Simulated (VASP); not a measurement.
Calculation: PBE GGA, VASP's PBE PAW potentials (set 64) (plane waves; VASP 6.6.1).

The input files of a VASP run:

File POSCAR:
```
Cu3Au(100) slab
1
    3.7801503312     0.0000000000     0.0000000000
    0.0000000000     3.7801503312     0.0000000000
    0.0000000000     0.0000000000    30.2412026494
Cu Au
12 4
Direct
  0.5000000000   0.5000000000   0.2812500000
  0.0000000000   0.5000000000   0.3437500000
  0.5000000000   0.0000000000   0.3437500000
  0.5000000000   0.5000000000   0.4062500000
  0.0000000000   0.5000000000   0.4687500000
  0.5000000000   0.0000000000   0.4687500000
  0.5000000000   0.5000000000   0.5312500000
  0.0000000000   0.5000000000   0.5937500000
  0.5000000000   0.0000000000   0.5937500000
  0.5000000000   0.5000000000   0.6562500000
  0.0000000000   0.5000000000   0.7187500000
  0.5000000000   0.0000000000   0.7187500000
  0.0000000000   0.0000000000   0.2812500000
  0.0000000000   0.0000000000   0.4062500000
  0.0000000000   0.0000000000   0.5312500000
  0.0000000000   0.0000000000   0.6562500000
```

### KPOINTS
```
Automatic mesh
0
Gamma
7 7 1
0 0 0
```

### INCAR
```
SYSTEM  =  Cu3Au(100) slab
PREC  =  Normal; ENCUT  =  400; LREAL  =  .FALSE.
LASPH  =  .TRUE.
EDIFF  =  1E-5; NELM  =  100; NELMIN  =  4
ALGO  =  Normal; LMAXMIX  =  6
ISMEAR  =  1; SIGMA  =  0.1
GGA  =  PE
IBRION  =  2; NSW  =  50; ISIF  =  2
EDIFFG  =  -0.03
LWAVE  =  .TRUE.; LCHARG  =  .FALSE.
DIPOL  =  0.5 0.5 0.5
LDIPOL  =  .TRUE.; IDIPOL  =  3
```

POTCAR, in this order: Cu Au (PBE.64 set). Program: vasp_std.

The run wrote:

OSZICAR:
```
...
DAV:   5    -0.657832737260E+02   -0.67830E+00   -0.67634E+00  2856   0.160E+01    0.292E+01
DAV:   6    -0.611059690031E+02    0.46773E+01   -0.10435E+02  2560   0.124E+02    0.153E+01
DAV:   7    -0.572641924757E+02    0.38418E+01   -0.31708E+01  2550   0.131E+02    0.988E+00
DAV:   8    -0.778984934870E+02   -0.20634E+02   -0.24304E+01  3256   0.166E+02    0.536E+01
DAV:   9    -0.574866403374E+02    0.20412E+02   -0.36054E+01  3630   0.827E+01    0.111E+01
DAV:  10    -0.567635202305E+02    0.72312E+00   -0.86563E+00  3440   0.582E+01    0.810E+00
DAV:  11    -0.566649738935E+02    0.98546E-01   -0.86829E+00  3264   0.524E+01    0.521E+00
DAV:  12    -0.569330854723E+02   -0.26811E+00   -0.57088E+00  3463   0.567E+01    0.414E+00
DAV:  13    -0.561329527536E+02    0.80013E+00   -0.15243E+00  3136   0.291E+01    0.224E+00
DAV:  14    -0.560950424311E+02    0.37910E-01   -0.64167E-01  2816   0.105E+01    0.156E+00
DAV:  15    -0.560958469859E+02   -0.80455E-03   -0.26951E-01  2488   0.668E+00    0.899E-01
DAV:  16    -0.560878692278E+02    0.79778E-02   -0.46033E-02  2728   0.403E+00    0.688E-01
DAV:  17    -0.560821270238E+02    0.57422E-02   -0.17367E-02  3214   0.290E+00    0.456E-01
DAV:  18    -0.560796688537E+02    0.24582E-02   -0.14655E-02  3152   0.155E+00    0.282E-01
DAV:  19    -0.560793308777E+02    0.33798E-03   -0.64649E-03  2496   0.120E+00    0.237E-01
DAV:  20    -0.560786927865E+02    0.63809E-03   -0.19489E-03  2520   0.739E-01    0.188E-01
DAV:  21    -0.560783468860E+02    0.34590E-03   -0.91523E-04  3216   0.430E-01    0.147E-01
DAV:  22    -0.560781884079E+02    0.15848E-03   -0.30178E-04  3518   0.370E-01    0.118E-01
DAV:  23    -0.560780881171E+02    0.10029E-03   -0.35220E-04  3551   0.403E-01    0.897E-02
DAV:  24    -0.560780628386E+02    0.25279E-04   -0.21226E-04  3031   0.204E-01    0.590E-02
DAV:  25    -0.560780628379E+02    0.67666E-09   -0.64366E-05  2327   0.159E-01
   1 F= -.56078063E+02 E0= -.56079019E+02  d E =-.560781E+02
       N       E                     dE             d eps       ncg     rms          rms(c)
DAV:   1    -0.560816409966E+02   -0.35782E-02   -0.47138E+00  2190   0.662E+00    0.223E-01
DAV:   2    -0.560926052736E+02   -0.10964E-01   -0.11181E-01  3232   0.317E+00    0.249E-01
DAV:   3    -0.560945783017E+02   -0.19730E-02   -0.25343E-02  2455   0.460E+00    0.258E-01
DAV:   4    -0.560921942245E+02    0.23841E-02   -0.15036E-02  2662   0.362E+00    0.132E-01
DAV:   5    -0.560919430125E+02    0.25121E-03   -0.21696E-03  3220   0.892E-01    0.972E-02
DAV:   6    -0.560919370908E+02    0.59216E-05   -0.10919E-03  2519   0.572E-01    0.705E-02
DAV:   7    -0.560919776898E+02   -0.40599E-04   -0.62065E-04  2532   0.492E-01    0.473E-02
DAV:   8    -0.560919475239E+02    0.30166E-04   -0.26580E-04  2630   0.432E-01    0.197E-02
DAV:   9    -0.560919590172E+02   -0.11493E-04   -0.98499E-05  2540   0.151E-01    0.117E-02
DAV:  10    -0.560919651167E+02   -0.60994E-05   -0.18269E-05  1399   0.843E-02
   2 F= -.56091965E+02 E0= -.56092951E+02  d E =-.139023E-01
       N       E                     dE             d eps       ncg     rms          rms(c)
DAV:   1    -0.560840138496E+02    0.79452E-02   -0.73926E+00  2190   0.833E+00    0.306E-01
DAV:   2    -0.561020641291E+02   -0.18050E-01   -0.18846E-01  3239   0.410E+00    0.339E-01
DAV:   3    -0.561028584572E+02   -0.79433E-03   -0.27012E-02  2439   0.483E+00    0.254E-01
DAV:   4    -0.561018327977E+02    0.10257E-02   -0.21057E-02  2741   0.438E+00    0.198E-01
DAV:   5    -0.561006545184E+02    0.11783E-02   -0.46818E-03  3750   0.163E+00    0.124E-01
DAV:   6    -0.561006263965E+02    0.28122E-04   -0.14674E-03  2767   0.630E-01    0.897E-02
DAV:   7    -0.561006390937E+02   -0.12697E-04   -0.92227E-04  2577   0.643E-01    0.647E-02
DAV:   8    -0.561005599219E+02    0.79172E-04   -0.48967E-04  2766   0.605E-01    0.285E-02
DAV:   9    -0.561005664334E+02   -0.65115E-05   -0.26181E-04  2581   0.309E-01    0.151E-02
DAV:  10    -0.561005706531E+02   -0.42197E-05   -0.51504E-05  1984   0.975E-02
   3 F= -.56100571E+02 E0= -.56101568E+02  d E =-.225078E-01
       N       E                     dE             d eps       ncg     rms          rms(c)
DAV:   1    -0.560991845414E+02    0.13819E-02   -0.92550E-01  2190   0.294E+00    0.104E-01
DAV:   2    -0.561012818459E+02   -0.20973E-02   -0.21647E-02  3151   0.134E+00    0.115E-01
DAV:   3    -0.561012548839E+02    0.26962E-04   -0.18324E-03  2440   0.121E+00    0.708E-02
DAV:   4    -0.561013250366E+02   -0.70153E-04   -0.17437E-03  2623   0.119E+00    0.656E-02
DAV:   5    -0.561011925576E+02    0.13248E-03   -0.13751E-03  3327   0.104E+00    0.445E-02
DAV:   6    -0.561011518514E+02    0.40706E-04   -0.24537E-04  3191   0.384E-01    0.255E-02
DAV:   7    -0.561011589562E+02   -0.71048E-05   -0.14417E-04  2769   0.196E-01    0.167E-02
DAV:   8    -0.561011583457E+02    0.61058E-06   -0.45265E-05  1887   0.135E-01
   4 F= -.56101158E+02 E0= -.56102154E+02  d E =-.230955E-01
       N       E                     dE             d eps       ncg     rms          rms(c)
DAV:   1    -0.560996683832E+02    0.14906E-02   -0.33208E+00  2186   0.562E+00    0.188E-01
DAV:   2    -0.561070698085E+02   -0.74014E-02   -0.77627E-02  3192   0.242E+00    0.228E-01
DAV:   3    -0.561068888145E+02    0.18099E-03   -0.77528E-03  2399   0.226E+00    0.140E-01
DAV:   4    -0.561072194699E+02   -0.33066E-03   -0.76078E-03  2607   0.249E+00    0.139E-01
DAV:   5    -0.561065202462E+02    0.69922E-03   -0.26636E-03  3943   0.132E+00    0.838E-02
DAV:   6    -0.561065162262E+02    0.40199E-05   -0.58613E-04  3395   0.503E-01    0.639E-02
DAV:   7    -0.561065689234E+02   -0.52697E-04   -0.48039E-04  2865   0.622E-01    0.511E-02
DAV:   8    -0.561064495626E+02    0.11936E-03   -0.51261E-04  3157   0.616E-01    0.152E-02
DAV:   9    -0.561064590521E+02   -0.94895E-05   -0.11778E-04  2522   0.178E-01    0.116E-02
DAV:  10    -0.561064594401E+02   -0.38804E-06   -0.30236E-05  1733   0.910E-02
   5 F= -.56106459E+02 E0= -.56107434E+02  d E =-.530109E-02
       N       E                     dE             d eps       ncg     rms          rms(c)
DAV:   1    -0.560952651644E+02    0.11194E-01   -0.64101E+00  2186   0.783E+00    0.273E-01
DAV:   2    -0.561104919250E+02   -0.15227E-01   -0.15929E-01  3224   0.358E+00    0.328E-01
DAV:   3    -0.561110758068E+02   -0.58388E-03   -0.22768E-02  2462   0.414E+00    0.257E-01
DAV:   4    -0.561101815417E+02    0.89427E-03   -0.20633E-02  2551   0.399E+00    0.187E-01
DAV:   5    -0.561091965685E+02    0.98497E-03   -0.37847E-03  3837   0.136E+00    0.121E-01
DAV:   6    -0.561091818074E+02    0.14761E-04   -0.12366E-03  2810   0.712E-01    0.954E-02
DAV:   7    -0.561092505456E+02   -0.68738E-04   -0.10647E-03  2697   0.863E-01    0.731E-02
DAV:   8    -0.561090503069E+02    0.20024E-03   -0.91067E-04  3609   0.809E-01    0.250E-02
DAV:   9    -0.561090665145E+02   -0.16208E-04   -0.24581E-04  2896   0.273E-01    0.176E-02
DAV:  10    -0.561090677123E+02   -0.11978E-05   -0.66866E-05  1997   0.144E-01
   6 F= -.56109068E+02 E0= -.56109973E+02  d E =-.790937E-02
       N       E                     dE             d eps       ncg     rms          rms(c)
DAV:   1    -0.561080356264E+02    0.10309E-02   -0.59621E-01  2145   0.226E+00    0.757E-02
DAV:   2    -0.561097662403E+02   -0.17306E-02   -0.17643E-02  3137   0.977E-01    0.771E-02
DAV:   3    -0.561097417482E+02    0.24492E-04   -0.82207E-04  2438   0.680E-01    0.456E-02
DAV:   4    -0.561098223781E+02   -0.80630E-04   -0.70907E-04  2903   0.758E-01    0.566E-02
DAV:   5    -0.561097132577E+02    0.10912E-03   -0.44413E-04  1847   0.583E-01    0.319E-02
DAV:   6    -0.561097209342E+02   -0.76765E-05   -0.14039E-04  3065   0.226E-01    0.224E-02
DAV:   7    -0.561097080688E+02    0.12865E-04   -0.10957E-04  2042   0.328E-01    0.136E-02
DAV:   8    -0.561097069930E+02    0.10758E-05   -0.29359E-05  1497   0.107E-01
   7 F= -.56109707E+02 E0= -.56110598E+02  d E =-.639281E-03
```

### OUTCAR
```
------------------------ aborting loop because EDIFF is reached ----------------------------------------
  FORCE on cell =-STRESS in cart. coord.  units (eV):
  Direction    XX          YY          ZZ          XY          YZ          ZX
  --------------------------------------------------------------------------------------
  Total       -3.7299280     -3.7299280     -0.6596571      0.0000000      0.0000000      0.0000000
  in kB      -13.8290973    -13.8290973     -2.4457476      0.0000000      0.0000000      0.0000000
  external PRESSURE =     -10.0346474 kB  Pullay stress =       0.0000000 kB
  volume of cell :      432.13
      direct lattice vectors                 reciprocal lattice vectors
     3.780150331  0.000000000  0.000000000     0.264539744  0.000000000  0.000000000
     0.000000000  3.780150331  0.000000000     0.000000000  0.264539744  0.000000000
     0.000000000  0.000000000 30.241202649     0.000000000  0.000000000  0.033067468
 POSITION                                       TOTAL-FORCE (eV/Angst)
 -----------------------------------------------------------------------------------
      1.89008      1.89008      8.58158        -0.000000      0.000000      0.007350
      3.78015      1.89008     10.36932        -0.000000     -0.000000      0.004210
      1.89008      0.00000     10.36932        -0.000000     -0.000000      0.004210
      1.89008      1.89008     12.26726        -0.000000     -0.000000     -0.012804
      0.00000      1.89008     14.17457        -0.000000     -0.000000      0.000519
      1.89008      0.00000     14.17457        -0.000000     -0.000000      0.000519
      1.89008      1.89008     16.06931        -0.000000      0.000000      0.011309
      3.78015      1.89008     17.97372         0.000000      0.000000     -0.015351
      1.89008      0.00000     17.97372        -0.000000     -0.000000     -0.015351
      1.89008      1.89008     19.87711        -0.000000     -0.000000     -0.000846
      0.00000      1.89008     21.69885        -0.000000     -0.000000      0.007508
      1.89008      0.00000     21.69885        -0.000000     -0.000000      0.007508
      0.00000      0.00000      8.47625        -0.000000     -0.000000     -0.003705
      0.00000      0.00000     12.27737        -0.000000     -0.000000      0.007026
      3.78015      0.00000     16.08176        -0.000000     -0.000000     -0.004181
      3.78015      0.00000     19.86606        -0.000000     -0.000000      0.002080
 -----------------------------------------------------------------------------------
    total drift:                                0.000000      0.000000     -0.001552
  FREE ENERGIE OF THE ION-ELECTRON SYSTEM (eV)
  ---------------------------------------------------
  free  energy   TOTEN  =       -56.1097069930 eV

  energy  without entropy=      -56.1123808743  energy(sigma->0) =      -56.11059829

 reached required accuracy - stopping structural energy minimisation
```
(Selected blocks of OUTCAR.)

### CONTCAR
```
Cu3Au(100) slab
   1.00000000000000
     3.7801503312000002    0.0000000000000000    0.0000000000000000
     0.0000000000000000    3.7801503312000002    0.0000000000000000
     0.0000000000000000    0.0000000000000000   30.2412026494000017
  Cu              Au
    12     4
Direct
     0.5000000000000000    0.5000000000000000    0.2837709568073815
     1.0000000000000000    0.5000000000000000    0.3428871816944613
     0.5000000000000000    0.0000000000000000    0.3428871816944613
     0.5000000000000000    0.5000000000000000    0.4056472861289399
     0.0000000000000000    0.5000000000000000    0.4687169973080282
     0.5000000000000000    0.0000000000000000    0.4687169973080282
     0.5000000000000000    0.5000000000000000    0.5313715237969910
     1.0000000000000000    0.5000000000000000    0.5943454095547890
     0.5000000000000000    0.0000000000000000    0.5943454095547890
     0.5000000000000000    0.5000000000000000    0.6572855975422737
     0.0000000000000000    0.5000000000000000    0.7175261064823814
     0.5000000000000000    0.0000000000000000    0.7175261064823814
     0.0000000000000000    0.0000000000000000    0.2802880894393156
     0.0000000000000000    0.0000000000000000    0.4059816864204739
     1.0000000000000000    0.0000000000000000    0.5317830049510643
     1.0000000000000000    0.0000000000000000    0.6569204648342407
```

File OUTCAR:
```
 val. band max:        1.5413071113   @ k =   0.4286   0.2857   0.0000

 cond. band min:       1.6491015217   @ k =   0.4286   0.4286   0.0000


 Fermi energy:         1.5639773410

 k-point     1 :       0.0000    0.0000    0.0000
  band No.  band energies     occupation
      1      -7.5541      2.00000
      2      -7.1089      2.00000
      3      -6.3915      2.00000
      4      -5.5060      2.00000
      5      -4.4591      2.00000
      6      -4.4159      2.00000
      7      -4.3058      2.00000
      8      -4.2986      2.00000
      9      -4.0927      2.00000
     10      -3.9760      2.00000
     11      -3.8947      2.00000
     12      -3.7024      2.00000
     13      -3.6754      2.00000
     14      -3.6754      2.00000
     15      -3.6124      2.00000
     16      -3.5643      2.00000
     17      -3.5643      2.00000
     18      -3.4978      2.00000
     19      -3.4911      2.00000
     20      -3.3999      2.00000
     21      -3.3999      2.00000
     22      -3.0633      2.00000
     23      -2.7239      2.00000
     24      -2.7239      2.00000
     25      -2.6797      2.00000
     26      -2.5704      2.00000
     27      -2.3454      2.00000
     28      -2.0434      2.00000
     29      -1.6385      2.00000
     30      -1.6103      2.00000
     31      -1.5175      2.00000
     32      -1.4011      2.00000
     33      -1.3725      2.00000
     34      -1.3725      2.00000
     35      -1.3119      2.00000
     36      -1.3119      2.00000
     37      -1.2277      2.00000
     38      -1.2073      2.00000
     39      -1.2073      2.00000
     40      -1.0734      2.00000
     41      -1.0734      2.00000
     42      -0.9505      2.00000
     43      -0.7614      2.00000
     44      -0.7614      2.00000
     45      -0.7516      2.00000
     46      -0.6778      2.00000
     47      -0.6778      2.00000
     48      -0.6239      2.00000
     49      -0.5303      2.00000
     50      -0.5146      2.00000
     51      -0.4778      2.00000
...
```

Unless said otherwise, spin-orbit coupling is left out, though it shifts the bands of the heavy elements here.

The cell is a thin slab with vacuum, built from Cu3Au (L1_2): (100) face.
